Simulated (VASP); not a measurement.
Output of a VASP run:

**OSZICAR**
```
       N       E                     dE             d eps       ncg     rms          rms(c)
DAV:   1     0.850058724912E+02    0.85006E+02   -0.91017E+03   436   0.229E+03
DAV:   2     0.662506589794E+01   -0.78381E+02   -0.74856E+02   431   0.444E+02
DAV:   3    -0.321867170224E+01   -0.98437E+01   -0.95714E+01   521   0.101E+02
DAV:   4    -0.351324671306E+01   -0.29458E+00   -0.29448E+00   491   0.180E+01
DAV:   5    -0.352022227989E+01   -0.69756E-02   -0.69752E-02   530   0.303E+00    0.334E+00
DAV:   6    -0.305637495077E+01    0.46385E+00   -0.71481E-01   516   0.509E+00    0.171E+00
DAV:   7    -0.297372913740E+01    0.82646E-01   -0.32042E-01   511   0.388E+00    0.563E-01
DAV:   8    -0.297636267060E+01   -0.26335E-02   -0.21851E-02   501   0.254E+00    0.136E-01
DAV:   9    -0.297627242302E+01    0.90248E-04   -0.15525E-03   521   0.793E-01    0.234E-02
DAV:  10    -0.297629644919E+01   -0.24026E-04   -0.57463E-05   446   0.646E-02    0.118E-02
DAV:  11    -0.297630097416E+01   -0.45250E-05   -0.87032E-06   481   0.206E-02    0.179E-03
DAV:  12    -0.297630112308E+01   -0.14892E-06   -0.49197E-07   303   0.416E-03
   1 F= -.29763011E+01 E0= -.29762899E+01  d E =-.297630E+01
```

**OUTCAR**
```
------------------------ aborting loop because EDIFF is reached ----------------------------------------
  FORCE on cell =-STRESS in cart. coord.  units (eV):
  Direction    XX          YY          ZZ          XY          YZ          ZX
  --------------------------------------------------------------------------------------
  Total       -0.0260920     -0.0260920     -0.0260920     -0.0000000      0.0000000      0.0000000
  in kB       -0.6445036     -0.6445036     -0.6445036     -0.0000000      0.0000000      0.0000000
  external PRESSURE =      -0.6445036 kB  Pullay stress =       0.0000000 kB
  volume of cell :       64.86
      direct lattice vectors                 reciprocal lattice vectors
     0.000000000  3.188997132  3.188997132    -0.156789103  0.156789103  0.156789103
     3.188997132  0.000000000  3.188997132     0.156789103 -0.156789103  0.156789103
     3.188997132  3.188997132  0.000000000     0.156789103  0.156789103 -0.156789103
  FREE ENERGIE OF THE ION-ELECTRON SYSTEM (eV)
  ---------------------------------------------------
  free  energy   TOTEN  =        -2.9763011231 eV

  energy  without entropy=       -2.9762785793  energy(sigma->0) =       -2.97628985

 reached required accuracy - stopping structural energy minimisation
```
(Selected blocks of OUTCAR.)

POSCAR:
```
Mg2Ge
1
   -0.0000000000     3.1889971316     3.1889971316
    3.1889971316     0.0000000000     3.1889971316
    3.1889971316     3.1889971316    -0.0000000000
Mg Ge
2 1
Direct
  0.2500000000   0.2500000000   0.2500000000
  0.7500000000   0.7500000000   0.7500000000
  1.0000000000   1.0000000000   0.0000000000
```

Q: Write an INCAR and KPOINTS that could have produced this output.

A: Several could match; the one computed here: the input of the run itself, rev-vdW-DF2, plane waves, VASP's PBE PAW potentials (set 64).

INCAR:
```
# general
SYSTEM    =  Mg2Ge
PREC      =  Accurate
ENCUT     =  520   # plane-wave cut-off (eV)
LREAL     =  F
LASPH     =  T   # aspherical one-centre terms

# electronic loop
EDIFF     =  1E-6
NELM      =  100   # most electronic steps
ALGO      =  Normal   # blocked Davidson
LMAXMIX   =  4   # l cut-off of mixed one-centre charges

# smearing
ISMEAR    =  0
SIGMA     =  0.05   # width (eV)

# functional
GGA       =  MK
LUSE_VDW  =  T
AGGAC     =  0.0
PARAM1    =  0.1234568
PARAM2    =  0.7114
ZAB_VDW   =  -1.8867

# ions
IBRION    =  2
NSW       =  60   # most ionic steps
ISIF      =  3   # ions, shape and volume
EDIFFG    =  -0.02   # ionic stop

# output
LWAVE     =  F
LCHARG    =  F
```

**KPOINTS**
```
Automatic mesh
0
Gamma
6 6 6
0 0 0
```

POTCAR, in this order: Mg Ge_d (PBE.64 set). Program: vasp_std.

The compound is Mg2Ge in the antifluorite structure. It was relaxed first. The start is the result of an earlier pass.
